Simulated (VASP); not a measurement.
Method: PBE GGA, VASP's PBE PAW potentials (set 64) (plane waves; VASP).

VASP input:

**KPOINTS**
```
kpoints
0
G
13 13 2
```

**INCAR**
```
ISMEAR  =  -5
LASPH  =  .TRUE.   ! aspherical one-centre terms
NEDOS  =  601   ! DOS grid
ISIF  =  2   ! forces and stress, cell fixed
LCHARG  =  .TRUE.
GGA  =  PE   ! PBE
EDIFF  =  1E-7   ! SCF stop (eV)
LREAL  =  Auto
LMAXMIX  =  4
LWAVE  =  .FALSE.
ENCUT  =  520
SYSTEM  =  Ti4AlN3
PREC  =  Accurate
LORBIT  =  11   ! lm-projected
LEFG  =  .TRUE.
ALGO  =  Normal   ! blocked Davidson
NELM  =  100
```

POSCAR:
```
Ti4AlN3
1
    1.4974901957    -2.5937291970     0.0000000000
    1.4974901957     2.5937291970     0.0000000000
    0.0000000000     0.0000000000    23.4836948147
Ti Al N
8 2 6
Direct
  0.0000000000   1.0000000000   0.1541520788
  0.0000000000   0.0000000000   0.6541520788
  1.0000000000   1.0000000000   0.8458479212
  0.0000000000   1.0000000000   0.3458479212
  0.3333330000   0.6666670000   0.0536785093
  0.6666670000   0.3333330000   0.5536785093
  0.6666670000   0.3333330000   0.9463214907
  0.3333330000   0.6666670000   0.4463214907
  0.3333330000   0.6666670000   0.2500000000
  0.6666670000   0.3333330000   0.7500000000
  0.0000000000   1.0000000000   0.0000000000
  0.0000000000   1.0000000000   0.5000000000
  0.3333330000   0.6666670000   0.6054776503
  0.6666670000   0.3333330000   0.1054776503
  0.6666670000   0.3333330000   0.3945223497
  0.3333330000   0.6666670000   0.8945223497
```

POTCAR, in this order: Ti_sv Al N (PBE.64 set). Program: vasp_std.

Output of the run:

### OSZICAR
```
       N       E                     dE             d eps       ncg     rms          rms(c)
DAV:   1     0.200932521319E+04    0.20093E+04   -0.62984E+04  6636   0.203E+03
DAV:   2     0.215547793954E+03   -0.17938E+04   -0.17471E+04  6636   0.642E+02
DAV:   3    -0.137960725638E+03   -0.35351E+03   -0.34477E+03  9385   0.234E+02
DAV:   4    -0.174402644838E+03   -0.36442E+02   -0.36099E+02  9320   0.755E+01
DAV:   5    -0.177219137358E+03   -0.28165E+01   -0.28018E+01 10592   0.180E+01    0.474E+01
DAV:   6    -0.144935070985E+03    0.32284E+02   -0.26683E+02  9143   0.797E+01    0.173E+01
DAV:   7    -0.144572851760E+03    0.36222E+00   -0.43651E+01  9568   0.288E+01    0.117E+01
DAV:   8    -0.145835845313E+03   -0.12630E+01   -0.19747E+01  9956   0.313E+01    0.109E+01
DAV:   9    -0.143902827802E+03    0.19330E+01   -0.13293E+01  9955   0.145E+01    0.255E+00
DAV:  10    -0.143858835080E+03    0.43993E-01   -0.14332E+00  9729   0.745E+00    0.113E+00
DAV:  11    -0.143884429143E+03   -0.25594E-01   -0.32529E-01  9600   0.226E+00    0.861E-01
DAV:  12    -0.143873932197E+03    0.10497E-01   -0.68785E-02  9488   0.124E+00    0.446E-01
DAV:  13    -0.143876189562E+03   -0.22574E-02   -0.22663E-02  9376   0.524E-01    0.205E-01
DAV:  14    -0.143875549375E+03    0.64019E-03   -0.38115E-03  9200   0.279E-01    0.751E-02
DAV:  15    -0.143875516643E+03    0.32732E-04   -0.53903E-04  9400   0.907E-02    0.409E-02
DAV:  16    -0.143875518341E+03   -0.16980E-05   -0.72897E-05  9416   0.397E-02    0.164E-02
DAV:  17    -0.143875521525E+03   -0.31840E-05   -0.97680E-06  9168   0.132E-02    0.126E-02
DAV:  18    -0.143875525473E+03   -0.39483E-05   -0.97769E-06  9288   0.151E-02    0.331E-03
DAV:  19    -0.143875525402E+03    0.70857E-07   -0.13227E-06  7832   0.609E-03    0.235E-03
DAV:  20    -0.143875525946E+03   -0.54355E-06   -0.61646E-07  7248   0.275E-03    0.747E-04
DAV:  21    -0.143875525873E+03    0.73102E-07   -0.52636E-08  4360   0.159E-03
   1 F= -.14387553E+03 E0= -.14387553E+03  d E =0.000000E+00
```

### OUTCAR
```
------------------------ aborting loop because EDIFF is reached ----------------------------------------
  FORCE on cell =-STRESS in cart. coord.  units (eV):
  Direction    XX          YY          ZZ          XY          YZ          ZX
  --------------------------------------------------------------------------------------
  Total       -0.3250110     -0.3250110     -0.0273176      0.0000000      0.0000000      0.0000000
  in kB       -2.8544572     -2.8544574     -0.2399207      0.0000000      0.0000000      0.0000000
  external PRESSURE =      -1.9829451 kB  Pullay stress =       0.0000000 kB
  volume of cell :      182.43
      direct lattice vectors                 reciprocal lattice vectors
     1.497490196 -2.593729197  0.000000000     0.333892002 -0.192772630  0.000000000
     1.497490196  2.593729197  0.000000000     0.333892002  0.192772630  0.000000000
     0.000000000  0.000000000 23.483694815     0.000000000  0.000000000  0.042582737
  FREE ENERGIE OF THE ION-ELECTRON SYSTEM (eV)
  ---------------------------------------------------
  free  energy   TOTEN  =      -143.8755258727 eV

  energy  without entropy=     -143.8755258727  energy(sigma->0) =     -143.87552587

 total charge

# of ion       s       p       d       tot
------------------------------------------
    1        2.185   6.197   1.987  10.369
    2        2.185   6.197   1.987  10.369
    3        2.185   6.197   1.987  10.369
    4        2.185   6.197   1.987  10.369
    5        2.181   6.225   1.974  10.380
    6        2.181   6.225   1.974  10.380
    7        2.181   6.225   1.974  10.380
    8        2.181   6.225   1.974  10.380
    9        0.426   0.371   0.000   0.797
   10        0.426   0.371   0.000   0.797
   11        1.244   2.496   0.000   3.740
   12        1.244   2.496   0.000   3.740
   13        1.253   2.501   0.000   3.754
   14        1.253   2.501   0.000   3.754
   15        1.253   2.501   0.000   3.754
   16        1.253   2.501   0.000   3.754
--------------------------------------------------
tot         25.817  65.425  15.843 107.085

 Electric field gradients after diagonalization (V/A^2)
 (convention: |V_zz| > |V_xx| > |V_yy|)
----------------------------------------------------------------------
 ion       V_xx      V_yy      V_zz     asymmetry (V_yy - V_xx)/ V_zz
----------------------------------------------------------------------
   1      -6.879    -6.877    13.756       0.000
   2      -6.879    -6.877    13.756       0.000
   3      -6.879    -6.877    13.756       0.000
   4      -6.879    -6.877    13.756       0.000
   5       2.301     2.300    -4.601       0.000
   6       2.301     2.300    -4.601       0.000
   7       2.301     2.300    -4.601       0.000
   8       2.301     2.300    -4.601       0.000
   9      20.352    20.352   -40.705       0.000
  10      20.352    20.352   -40.705       0.000
  11       1.756     1.754    -3.511       0.001
  12       1.756     1.754    -3.511       0.001
  13      -0.848    -0.846     1.694       0.001
  14      -0.848    -0.846     1.694       0.001
  15      -0.848    -0.846     1.694       0.001
  16      -0.848    -0.846     1.694       0.001
```
(Selected blocks of OUTCAR.)

The compound is Ti4AlN3 in the sg194 structure. It was relaxed first.
